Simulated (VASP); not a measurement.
VASP runs on FeSe$_{2}$ (space group R3m) share one base input (PBE GGA, plane waves, VASP's PBE PAW potentials (set 64)) and change the settings named in each case.

File POSCAR:
```
FeSe2
1
    1.5770260000     0.9104960000     6.1060110000
   -1.5770260000     0.9104960000     6.1060110000
    0.0000000000    -1.8209930000     6.1060110000
Fe Se
1 2
Direct
  0.0000000000   0.0000000000   0.0000000000
  0.7523000000   0.7523000000   0.7523000000
  0.5810000000   0.5810000000   0.5810000000
```

KPOINTS:
```
K-points
0
gamma
  4 4 4
0 0 0
```

### INCAR
```
ALGO = Normal
EDIFF = 1E-6
ENCUT = 300
GGA = PE
ISIF = 2
ISMEAR = -1
ISPIN = 2
LASPH = .True.
LCHARG = .False.
LMAXMIX = 4
LORBIT = 11
LREAL = .False.
LWAVE = .False.
MAGMOM = 4.0 0.0 0.0
NELM = 100
PREC = Accurate
SIGMA = 0.1
SYSTEM = FeSe2
```

POTCAR, in this order: Fe Se (PBE.64 set). Program: vasp_std.

| change | E(σ→0) (eV/atom) | pressure (GPa) | largest force (eV/Å) | moment (μB) | −TS (eV) |
|---|---|---|---|---|---|
| base run | -5.2862 | 6.15 | 0.115 | 1.98 | -0.0333 |
| GGA = PS | -5.8212 | 0.91 | 0.191 | 1.97 | -0.0335 |
| GGA_COMPAT = .FALSE., ISPIN removed, LNONCOLLINEAR = .TRUE., LSORBIT = .TRUE., MAGMOM = 0.0 0.0 4.0 0.0 0.0 0.0 0.0 0.0 0.0, program vasp_ncl | -5.3024 | 6.20 | 0.120 | - | -0.0335 |
| KPOINTS 6×6×6 Γ-centred mesh | -5.2361 | 6.30 | 0.240 | 1.89 | -0.0624 |
| LDAU = .TRUE., LDAUJ = 0 0, LDAUL = 2 -1, LDAUTYPE = 2, LDAUU = 6.0 0 | -3.7419 | 20.50 | 1.315 | 3.66 | -0.0586 |
 Energies of different potentials or functionals have different zeros.  At 300 eV the pressure can carry a Pulay error. The 4×4×4 mesh of the other rows is not converged for this metal: going to 6×6×6 moves the energy by more than spin–orbit coupling does and takes the largest force from 0.115 to 0.240 eV/Å, so small differences between rows and the forces themselves are rough.

Left out are runs that ran out of time, are held back, or changed the cell or the kind of run, fixed moments of cells without a moment, rows past the twelfth, gaps on odd meshes, pressures of charged cells and columns that move by less than the noise.

The structure was generated: FeSe2 was put into an ordered model structure, which need not be its known phase. The cell was not relaxed at this level, forces remain on its atoms.
